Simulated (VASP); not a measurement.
Method: r2SCAN meta-GGA, VASP's PBE PAW potentials (set 64) (plane waves; VASP 6.6.1).

VASP input:

### POSCAR
```
Ru
1.0
  0.0000000000   1.8899010000   1.8899010000
  1.8899010000   0.0000000000   1.8899010000
  1.8899010000   1.8899010000   0.0000000000
Ru
1
Cartesian
  0.0000000000   0.0000000000   0.0000000000
```

INCAR:
```
ALGO=Normal
EDIFF=1E-6
EDIFFG=-0.01
ENCUT=400
IBRION=2
ISIF=3
ISMEAR=1
LASPH=.TRUE.
LCHARG=.FALSE.
LMAXMIX=4
LMIXTAU=.TRUE.
LREAL=.FALSE.
LWAVE=.FALSE.
METAGGA=R2SCAN
NELM=100
NSW=60
PREC=Accurate
SIGMA=0.1
SYSTEM=Ru
```

### KPOINTS
```
kpoints
0
G
 15 15 15
0 0 0
```

POTCAR, in this order: Ru_pv (PBE.64 set). Program: vasp_std.

Output

### OUTCAR
```
 ion  position               nearest neighbor table
   1  0.000  0.000  0.000-
  LATTYP: Found a face centered cubic cell.
 ALAT       =     3.7798020000
 Subroutine PRICEL returns:
 Original cell was already a primitive cell.
 Subroutine GETGRP returns: Found 48 space group operations
The static configuration has the point symmetry O_h .
The dynamic configuration has the point symmetry O_h .
 Subroutine INISYM returns: Found 48 space group operations
 Subroutine IBZKPT returns following result:
 Found    120 irreducible k-points:

 Following reciprocal coordinates:
            Coordinates               Weight
  0.000000  0.000000  0.000000      1.000000
  0.066667  0.000000  0.000000      8.000000
  0.133333  0.000000  0.000000      8.000000
  0.200000  0.000000  0.000000      8.000000
  0.266667  0.000000  0.000000      8.000000
  0.333333  0.000000  0.000000      8.000000
  0.400000  0.000000  0.000000      8.000000
  0.466667  0.000000  0.000000      8.000000
  0.066667  0.066667  0.000000      6.000000
  0.133333  0.066667  0.000000     24.000000
...
```

### OSZICAR
```
       N       E                     dE             d eps       ncg     rms          rms(c)
DAV:   1     0.680167813698E+02    0.68017E+02   -0.77088E+03  2664   0.113E+03
DAV:   2    -0.294539224776E+02   -0.97471E+02   -0.93586E+02  2740   0.326E+02
DAV:   3    -0.306076648870E+02   -0.11537E+01   -0.11408E+01  3099   0.395E+01
DAV:   4    -0.306117223769E+02   -0.40575E-02   -0.40541E-02  2865   0.250E+00
DAV:   5    -0.306117466429E+02   -0.24266E-04   -0.24265E-04  3003   0.180E-01    0.162E+01
DAV:   6    -0.248056615464E+02    0.58061E+01   -0.66887E+00  2805   0.347E+01    0.122E+00
DAV:   7    -0.253112494889E+02   -0.50559E+00   -0.48682E-01  2679   0.827E+00    0.215E+00
DAV:   8    -0.253061920273E+02    0.50575E-02   -0.52255E-02  2886   0.315E+00    0.710E-01
DAV:   9    -0.253083581248E+02   -0.21661E-02   -0.43337E-02  2808   0.259E+00    0.527E-01
DAV:  10    -0.253077555990E+02    0.60253E-03   -0.57354E-03  2817   0.840E-01    0.336E-01
DAV:  11    -0.253085225291E+02   -0.76693E-03   -0.40199E-03  2742   0.805E-01    0.295E-02
DAV:  12    -0.253084598688E+02    0.62660E-04   -0.78826E-04  2871   0.235E-01    0.355E-02
DAV:  13    -0.253086091187E+02   -0.14925E-03   -0.57399E-05  2814   0.770E-02    0.135E-02
DAV:  14    -0.253087193833E+02   -0.11026E-03   -0.32705E-05  2868   0.513E-02    0.286E-03
DAV:  15    -0.253087160376E+02    0.33456E-05   -0.12688E-06  2845   0.999E-03    0.131E-03
DAV:  16    -0.253087194285E+02   -0.33908E-05   -0.59941E-08  1377   0.272E-03    0.339E-04
DAV:  17    -0.253087182841E+02    0.11443E-05   -0.67746E-08  1338   0.242E-03    0.117E-04
DAV:  18    -0.253087194106E+02   -0.11264E-05   -0.32037E-09  1338   0.627E-04    0.650E-05
DAV:  19    -0.253087190191E+02    0.39147E-06   -0.25336E-10  1326   0.219E-04
   1 F= -.25308719E+02 E0= -.25308557E+02  d E =-.253087E+02
       N       E                     dE             d eps       ncg     rms          rms(c)
DAV:   1    -0.254361372307E+02   -0.12742E+00   -0.25796E+00  2706   0.244E+01    0.275E+00
DAV:   2    -0.252984802362E+02    0.13766E+00   -0.33385E-01  2721   0.752E+00    0.491E-01
DAV:   3    -0.253011360370E+02   -0.26558E-02   -0.11681E-02  2835   0.141E+00    0.232E-01
DAV:   4    -0.253008077370E+02    0.32830E-03   -0.55279E-03  2748   0.840E-01    0.224E-01
DAV:   5    -0.253041889049E+02   -0.33812E-02   -0.96669E-04  2718   0.402E-01    0.708E-02
DAV:   6    -0.253043452493E+02   -0.15634E-03   -0.13196E-04  2964   0.115E-01    0.264E-02
DAV:   7    -0.253043565086E+02   -0.11259E-04   -0.16512E-04  2781   0.168E-01    0.112E-02
DAV:   8    -0.253044496257E+02   -0.93117E-04   -0.35750E-05  2745   0.764E-02    0.102E-03
DAV:   9    -0.253044488317E+02    0.79393E-06   -0.27592E-07  1572   0.666E-03
   2 F= -.25304449E+02 E0= -.25304283E+02  d E =0.427019E-02
       N       E                     dE             d eps       ncg     rms          rms(c)
DAV:   1    -0.253857664684E+02   -0.81317E-01   -0.14723E+00  2709   0.183E+01    0.235E+00
DAV:   2    -0.253057546031E+02    0.80012E-01   -0.18879E-01  2718   0.574E+00    0.343E-01
DAV:   3    -0.253075048681E+02   -0.17503E-02   -0.64228E-03  2853   0.105E+00    0.186E-01
DAV:   4    -0.253073156679E+02    0.18920E-03   -0.31032E-03  2727   0.630E-01    0.188E-01
DAV:   5    -0.253091884187E+02   -0.18728E-02   -0.89411E-04  2733   0.382E-01    0.296E-02
DAV:   6    -0.253090092267E+02    0.17919E-03   -0.82392E-05  2907   0.111E-01    0.266E-02
DAV:   7    -0.253091842371E+02   -0.17501E-03   -0.72548E-05  2796   0.112E-01    0.459E-03
DAV:   8    -0.253091827442E+02    0.14928E-05   -0.34354E-06  2751   0.205E-02    0.813E-04
DAV:   9    -0.253091843423E+02   -0.15980E-05   -0.14594E-07  1365   0.505E-03    0.270E-04
DAV:  10    -0.253091840667E+02    0.27558E-06   -0.34711E-08  1326   0.221E-03
   3 F= -.25309184E+02 E0= -.25309021E+02  d E =-.465048E-03
```

### OUTCAR
```
------------------------ aborting loop because EDIFF is reached ----------------------------------------
  FORCE on cell =-STRESS in cart. coord.  units (eV):
  Direction    XX          YY          ZZ          XY          YZ          ZX
  --------------------------------------------------------------------------------------
  Total       -0.0000197     -0.0000197     -0.0000197      0.0000000      0.0000000     -0.0000000
  in kB       -0.0023277     -0.0023277     -0.0023277      0.0000000      0.0000000     -0.0000000
  external PRESSURE =      -0.0023277 kB  Pullay stress =       0.0000000 kB
  volume of cell :       13.58
      direct lattice vectors                 reciprocal lattice vectors
     0.000000000  1.893503445  1.893503445    -0.264060782  0.264060782  0.264060782
     1.893503445  0.000000000  1.893503445     0.264060782 -0.264060782  0.264060782
     1.893503445  1.893503445  0.000000000     0.264060782  0.264060782 -0.264060782
 POSITION                                       TOTAL-FORCE (eV/Angst)
 -----------------------------------------------------------------------------------
      0.00000      0.00000      0.00000         0.000000      0.000000     -0.000000
 -----------------------------------------------------------------------------------
    total drift:                                0.000000     -0.000000     -0.000000
  FREE ENERGIE OF THE ION-ELECTRON SYSTEM (eV)
  ---------------------------------------------------
  free  energy   TOTEN  =       -25.3091840667 eV

  energy  without entropy=      -25.3086939983  energy(sigma->0) =      -25.30902071

 reached required accuracy - stopping structural energy minimisation
```
(Selected blocks of OUTCAR.)

File CONTCAR:
```
Ru
   1.00000000000000
     0.0000000000000000    1.8935034449946182    1.8935034449946182
     1.8935034449946182    0.0000000000000000    1.8935034449946182
     1.8935034449946182    1.8935034449946182    0.0000000000000000
  Ru
     1
Direct
     0.0000000000000000    0.0000000000000000    0.0000000000000000
```

The structure was generated: Ru was put into the fcc type (Fm-3m), which need not be its known phase. This run relaxes it. Symmetry was kept, so distortions that lower it aren't found.
